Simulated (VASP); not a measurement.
Consider the following.

```
CELL_PARAMETERS angstrom
      0.00000     2.27137     2.27137
      2.27706    -0.00569     2.27706
      2.27706     2.27706    -0.00569
ATOMIC_POSITIONS crystal
  Zr 0.00000 0.00000 0.00000
  N  0.50000 0.50000 0.50000
```

Method: PBEsol GGA, VASP's PBE PAW potentials (set 64) (plane waves; VASP 6.6.1). Settings: 600 eV cut-off, 12×12×12 Γ-centred mesh, first-order Methfessel-Paxton smearing of 0.10 eV, potentials Zr_sv N.

Problem. Estimate the energy per atom (σ→0), band gap (on the k-mesh) with the smallest direct gap where there is one.

Solution. 
* **band gap (on the k-mesh)**: none (metal, semimetal or under 0.01 eV)
* **energy per atom (σ→0)**: -10.781 eV/atom

The absolute energy has meaning only against runs of the same code, potentials and settings.

The compound is ZrN in the rock salt structure. This cell was strained or had an atom moved on purpose. The electron count is odd and the run is not spin-polarised, which forces a metal.
